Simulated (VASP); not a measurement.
These are revTPSS meta-GGA, VASP's PBE PAW potentials (set 64) (plane waves; VASP) values and carry that method's errors.

A VASP calculation is set up with these files.

POSCAR:
```
Na2S
1.0
  0.0000000000   3.2465069736   3.2465069736
  3.2465069736   0.0000000000   3.2465069736
  3.2465069736   3.2465069736   0.0000000000
Na S
2 1
Cartesian
  1.6232534868   1.6232534868   1.6232534868
  4.8697604604   4.8697604604   4.8697604604
  0.0000000000   0.0000000000   0.0000000000
```

### INCAR
```
! general
SYSTEM   =  Na2S
PREC     =  Accurate
ENCUT    =  520
LREAL    =  .FALSE.
LASPH    =  .TRUE.

! electronic loop
EDIFF    =  1E-7
NELM     =  100
ALGO     =  Normal
LMIXTAU  =  .TRUE.

! smearing
ISMEAR   =  0
SIGMA    =  0.05

! functional
METAGGA  =  RTPSS

! ions
ISIF     =  2

! output
LWAVE    =  .FALSE.
LCHARG   =  .FALSE.
```

### KPOINTS
```
Automatic mesh
0
Gamma
6 6 6
0 0 0
```

POTCAR, in this order: Na_pv S (PBE.64 set). Program: vasp_std.

Output

### OSZICAR
```
       N       E                     dE             d eps       ncg     rms          rms(c)
DAV:   1     0.163925765849E+03    0.16393E+03   -0.11291E+04   448   0.165E+03
DAV:   2     0.525692441136E+01   -0.15867E+03   -0.15540E+03   472   0.431E+02
DAV:   3    -0.100295339980E+02   -0.15286E+02   -0.15162E+02   568   0.129E+02
DAV:   4    -0.103937646686E+02   -0.36423E+00   -0.36376E+00   562   0.211E+01
DAV:   5    -0.103992748423E+02   -0.55102E-02   -0.55099E-02   596   0.274E+00    0.504E+00
DAV:   6    -0.139221129221E+02   -0.35228E+01   -0.72236E+00   448   0.379E+01    0.181E+00
DAV:   7    -0.133948350220E+02    0.52728E+00   -0.11526E+00   526   0.194E+01    0.149E+00
DAV:   8    -0.141965062295E+02   -0.80167E+00   -0.36073E-01   514   0.998E+00    0.118E+00
DAV:   9    -0.142015748565E+02   -0.50686E-02   -0.21359E-02   448   0.256E+00    0.764E-01
DAV:  10    -0.142275587187E+02   -0.25984E-01   -0.18678E-02   460   0.189E+00    0.347E-01
DAV:  11    -0.142109027737E+02    0.16656E-01   -0.96160E-02   448   0.344E+00    0.235E-01
DAV:  12    -0.142464864617E+02   -0.35584E-01   -0.21864E-02   448   0.172E+00    0.380E-01
DAV:  13    -0.142328200864E+02    0.13666E-01   -0.12055E-01   448   0.348E+00    0.267E-01
DAV:  14    -0.142386142616E+02   -0.57942E-02   -0.56223E-03   448   0.593E-01    0.573E-02
DAV:  15    -0.142383891597E+02    0.22510E-03   -0.95348E-05   520   0.101E-01    0.680E-02
DAV:  16    -0.142387644973E+02   -0.37534E-03   -0.34226E-04   448   0.241E-01    0.389E-02
DAV:  17    -0.142387523858E+02    0.12112E-04   -0.45402E-05   448   0.662E-02    0.300E-02
DAV:  18    -0.142387585455E+02   -0.61597E-05   -0.96186E-06   604   0.271E-02    0.218E-02
DAV:  19    -0.142387668872E+02   -0.83417E-05   -0.10837E-05   448   0.342E-02    0.710E-03
DAV:  20    -0.142387650273E+02    0.18600E-05   -0.31392E-06   460   0.167E-02    0.218E-03
DAV:  21    -0.142387659412E+02   -0.91390E-06   -0.98531E-07   448   0.126E-02    0.125E-03
DAV:  22    -0.142387656718E+02    0.26940E-06   -0.39157E-07   460   0.797E-03    0.766E-04
DAV:  23    -0.142387659981E+02   -0.32629E-06   -0.10267E-07   376   0.372E-03    0.297E-04
DAV:  24    -0.142387659521E+02    0.45989E-07   -0.72086E-09   224   0.122E-03
   1 F= -.14238766E+02 E0= -.14238766E+02  d E =-.235828E-16
```

OUTCAR:
```
------------------------ aborting loop because EDIFF is reached ----------------------------------------
  FORCE on cell =-STRESS in cart. coord.  units (eV):
  Direction    XX          YY          ZZ          XY          YZ          ZX
  --------------------------------------------------------------------------------------
  Total        0.3979142      0.3979142      0.3979142     -0.0000000      0.0000000      0.0000000
  in kB        9.3158178      9.3158178      9.3158178     -0.0000000      0.0000000      0.0000000
  external PRESSURE =       9.3158178 kB  Pullay stress =       0.0000000 kB
  volume of cell :       68.44
      direct lattice vectors                 reciprocal lattice vectors
     0.000000000  3.246506974  3.246506974    -0.154011682  0.154011682  0.154011682
     3.246506974  0.000000000  3.246506974     0.154011682 -0.154011682  0.154011682
     3.246506974  3.246506974  0.000000000     0.154011682  0.154011682 -0.154011682
 POSITION                                       TOTAL-FORCE (eV/Angst)
 -----------------------------------------------------------------------------------
      1.62325      1.62325      1.62325        -0.000000     -0.000000     -0.000000
      4.86976      4.86976      4.86976         0.000000      0.000000      0.000000
      0.00000      0.00000      0.00000        -0.000000      0.000000      0.000000
 -----------------------------------------------------------------------------------
    total drift:                                0.000000      0.000000      0.000000
  FREE ENERGIE OF THE ION-ELECTRON SYSTEM (eV)
  ---------------------------------------------------
  free  energy   TOTEN  =       -14.2387659521 eV

  energy  without entropy=      -14.2387659521  energy(sigma->0) =      -14.23876595
```
(Selected blocks of OUTCAR.)

The compound is Na2S in the antifluorite structure. This cell is one point of a volume scan, at 0.97 of the reference volume.
